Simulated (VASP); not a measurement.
# WSeS in VASP: single point with PBEsol+D3(BJ)

Aim: the single point of WSeS with PBEsol+D3(BJ).

Everything below comes from runs of VASP 6.6.1. Logs are shortened: lines on timing, memory, paths and dates and some standing lists are left out, and cuts for length are marked.

## Step 1: The cell of the first run

The cell holds a sheet with vacuum, 3 atoms: a = 3.181 Å, b = 3.181 Å, c = 30.200 Å, α = 90.00°, β = 90.00°, γ = 120.00°.

## Step 2: Single point, PBEsol+D3(BJ)

The input, INCAR:

```
ALGO     = Normal         # electronic algorithm
DIPOL    = 0.5 0.5 0.284
EDIFF    = 1E-6           # SCF threshold, eV
ENCUT    = 400            # plane-wave cutoff, eV
GGA      = PS             # functional
GGA_COMPAT= False        
IDIPOL   = 3            
ISIF     = 2              # what is computed and relaxed
ISMEAR   = 0              # smearing method
IVDW     = 12             # dispersion correction
LASPH    = True           # aspherical terms in the spheres
LCHARG   = True           # write CHGCAR
LDIPOL   = True         
LELF     = True           # ELF
LREAL    = False          # projectors in reciprocal space
LVACPOTAV= True         
LVHAR    = True         
LWAVE    = False          # write WAVECAR
NBANDS   = 20             # bands
NELM     = 120            # most SCF steps
NELMDL   = -8           
PREC     = Accurate       # precision mode
SIGMA    = 0.03           # smearing width, eV
```

The input, KPOINTS:

```
k-points
0
Gamma
  12 12 1
```

The input, POSCAR:

```
WSeS
1.0
    3.1813365916      0.0000000000      0.0000000000
   -1.5906682958      2.7551183063      0.0000000000
    0.0000000000      0.0000000000     30.1999999990
S W Se
1 1 1
Direct
    0.6666666667      0.3333333333      0.2310899071
    0.3333333333      0.6666666667      0.2820894452
    0.6666666667      0.3333333333      0.3388074028
```

Potentials or basis: VASP PAW PBE potentials, release 64 (S, W_sv, Se).

On the command line:

```sh
$ cat potpaw_PBE.64/S/POTCAR potpaw_PBE.64/W_sv/POTCAR potpaw_PBE.64/Se/POTCAR > POTCAR
$ mpirun -np 1 vasp_std > vasp.out
```

OUTCAR:

```text
EDIFF = 1E-6
   ENCUT = 400
   GGA = PS
   ISIF = 2
   ISMEAR = 0
   IVDW = 12
   LASPH = True
   LREAL = False
   NELM = 120
   NELMDL = -8
   PREC = Accurate
 IVDW          = 12

 ion  position               nearest neighbor table
   1  0.667  0.333  0.231-   2 2.40   2 2.40   2 2.40
   2  0.333  0.667  0.282-   1 2.40   1 2.40   1 2.40   3 2.51   3 2.51   3 2.51
   3  0.667  0.333  0.339-   2 2.51   2 2.51   2 2.51

  LATTYP: Found a hexagonal cell.
 ALAT       =     3.1813365916
 C/A-ratio  =     9.4928653820

  Lattice vectors:

 A1 = (   3.1813365916,   0.0000000000,   0.0000000000)
 A2 = (  -1.5906682958,   2.7551183063,   0.0000000000)
 A3 = (   0.0000000000,   0.0000000000,  30.1999999990)

Analysis of symmetry for initial positions (statically):
=====================================================================
 Subroutine PRICEL returns:
 Original cell was already a primitive cell.

 Routine SETGRP: Setting up the symmetry group for a
 hexagonal supercell.

 Subroutine GETGRP returns: Found  6 space group operations
 (whereof  6 operations were pure point group operations)
 out of a pool of 24 trial point group operations.

The static configuration has the point symmetry C_3v.

Analysis of symmetry for dynamics (positions and initial velocities):
=====================================================================
 Subroutine PRICEL returns:
 Original cell was already a primitive cell.

 Routine SETGRP: Setting up the symmetry group for a
 hexagonal supercell.

 Subroutine GETGRP returns: Found  6 space group operations
 (whereof  6 operations were pure point group operations)
 out of a pool of 24 trial point group operations.

The dynamic configuration has the point symmetry C_3v.

 Subroutine INISYM returns: Found  6 space group operations
 (whereof  6 operations are pure point group operations),
 and found     1 'primitive' translations

----------------------------------------------------------------------------------------

                                     Primitive cell

  volume of cell :     264.7018

  direct lattice vectors                    reciprocal lattice vectors
     3.181336592  0.000000000  0.000000000     0.314333291  0.181480410  0.000000000
    -1.590668296  2.755118306  0.000000000     0.000000000  0.362960820  0.000000000
     0.000000000  0.000000000 30.199999999     0.000000000  0.000000000  0.033112583

  length of vectors
[... 73 lines left out ...]
   LNONCOLLINEAR =      F non collinear calculations
   LSORBIT =      F    spin-orbit coupling
   LASPH  =      T    aspherical Exc in radial PAW
   ENCUT  =  400.0 eV  29.40 Ry    5.42 a.u.   5.19  5.19 49.25*2*pi/ulx,y,z
   NELM   =    120;   NELMIN=  2; NELMDL= -8     # of ELM steps
   EDIFF  = 0.1E-05   stopping-criterion for ELM
   LREAL  =      F    real-space projection
[... 7 lines left out ...]
   TEBEG  =    0.0;   TEEND  =   0.0 temperature during run
   PSTRESS=    0.0 pullay stress
   NELECT =      26.0000    total number of electrons
   NUPDOWN=      -1.0000    fix difference up-down
   EMIN   =  10.00;   EMAX   =-10.00  energy-range for DOS
   EFERMI =   0.00;   METHOD = LEGACY
   ISMEAR =     0;   SIGMA  =   0.03  broadening in eV -4-tet -1-fermi 0-gaus
   EFERMI_NEDOS =   21; number of points for ismear=-14 and -15
   IALGO  =     38    algorithm
   IMIX   =      4    mixing-type and parameters
     AMIX     =   0.40;   BMIX     =  1.00
     AMIX_MAG =   1.60;   BMIX_MAG =  1.00
  volume/ion in A,a.u.               =      88.23       595.43
  Fermi-wavevector in a.u.,A,eV,Ry     =   0.755348  1.427400  7.762810  0.570550
  Thomas-Fermi vector in A             =   1.853222
   LORBIT       =      0    0 simple, 1 ext, 2 COOP (PROOUT), +10 PAW based schemes
   GGA     = PS    functional components
   LHFCALC =     F    Hartree Fock is set to
   AEXX    =    0.0000 exact exchange contribution
   IVDW    =    12    specifies the selected vdW correction
   LEPSILON=     F    determine dielectric tensor
   LRPA    =     F    only Hartree local field effects (RPA)
 non-spin polarized calculation
 Gauss-broadening in eV      SIGMA  =   0.03
  energy-cutoff  :      400.00
  volume of cell :      264.70
 maximum number of plane-waves:      4847
 NGX is ok and might be reduce to    24
   NGX = 11   NGY = 11   NGZ = 99

 number of electron      25.9999998 magnetization

 dipolmoment           0.000000      0.000000     -0.033140 electrons x Angstroem

 Free energy of the ion-electron system (eV)
  ---------------------------------------------------
  ext. energy  EPLUGINS =         0.00000000
  ---------------------------------------------------
  free energy    TOTEN  =       -24.20524873 eV

  energy without entropy =      -24.20524873  energy(sigma->0) =      -24.20524873

 E-fermi :  -2.6004     XC(G=0):  -2.6780

 val. band max:       -2.9151845414   @ k =   0.3333   0.3333   0.0000
 cond. band min:      -1.1199499280   @ k =   0.1667   0.1667   0.0000
 fundamental gap:      1.7952346134
 Fermi energy:        -2.6003623341

 k-point     1 :       0.0000    0.0000    0.0000
  band No.  band energies     occupation
      1     -76.7747      2.00000
      2     -41.0698      2.00000
      3     -40.8661      2.00000
      4     -40.8661      2.00000
      5     -17.9281      2.00000
      6     -16.3499      2.00000
[... 426 lines left out ...]
     19       4.0638      0.00000
     20       6.2640      0.00000

------------------------ aborting loop because EDIFF is reached ----------------------------------------

 Edisp (eV)   -0.81704

 E8    (eV) :    -0.5611

  FORCE on cell =-STRESS in cart. coord.  units (eV):
  Direction    XX          YY          ZZ          XY          YZ          ZX
  --------------------------------------------------------------------------------------
  -------------------------------------------------------------------------------------
  Total       0.08525     0.08525     0.12168     0.00000     0.00000     0.00000
  in kB       0.51599     0.51599     0.73648     0.00000     0.00000     0.00000
  external pressure =        0.59 kB  Pullay stress =        0.00 kB

 VOLUME and BASIS-vectors are now :
 -----------------------------------------------------------------------------
  energy-cutoff  :      400.00
  volume of cell :      264.70
      direct lattice vectors                 reciprocal lattice vectors
     3.181336592  0.000000000  0.000000000     0.314333291  0.181480410  0.000000000
    -1.590668296  2.755118306  0.000000000     0.000000000  0.362960820  0.000000000
     0.000000000  0.000000000 30.199999999     0.000000000  0.000000000  0.033112583

 POSITION                                       TOTAL-FORCE (eV/Angst)
 -----------------------------------------------------------------------------------
      1.59067      0.91837      6.97892        -0.000000      0.000000     -0.024046
     -0.00000      1.83675      8.51910         0.000000     -0.000000     -0.041442
      1.59067      0.91837     10.23198        -0.000000     -0.000000      0.065488
 -----------------------------------------------------------------------------------
    total drift:                                0.000000     -0.000000     -0.000555

  FREE ENERGIE OF THE ION-ELECTRON SYSTEM (eV)
  ---------------------------------------------------
  free  energy   TOTEN  =       -25.0222883460 eV

  energy  without entropy=      -25.0222883460  energy(sigma->0) =      -25.02228835

 vacuum level on the upper side and lower side of the slab         2.162         2.846
```

Wall time 4.8 min (1 thread of Intel Xeon 8259CL, shared host); peak memory 0.37 GiB.

What came out:

| Property | Result |
| --- | --- |
| Free energy | -25.0223 eV |
| Largest force | 0.065 eV/Å |
| Band gap on the k mesh | 1.80 eV (least direct gap 1.94 eV) |
| Dispersion energy per atom | -0.272 eV |

Forces in eV/Å, atoms in the order of the input:
```
S    0.000  0.000 -0.024
W    0.000  0.000 -0.041
Se   0.000  0.000  0.065
```

Levels at points of the mesh, in eV from the valence-band top:
| k point | band 11 | band 12 | band 13 | band 14 | band 15 | band 16 |
| --- | --- | --- | --- | --- | --- | --- |
| (0.00, 0.00, 0.00) | -1.16 | -1.16 | -0.24 | 3.10 | 3.10 | 3.39 |
| (0.50, 0.00, 0.00) | -2.24 | -0.97 | -0.86 | 2.91 | 3.12 | 3.96 |

Caveat: the PAW data sets were made with another functional, which shifts forces and pressure a little; spin-orbit coupling is left out, which moves the levels of the heavy elements.
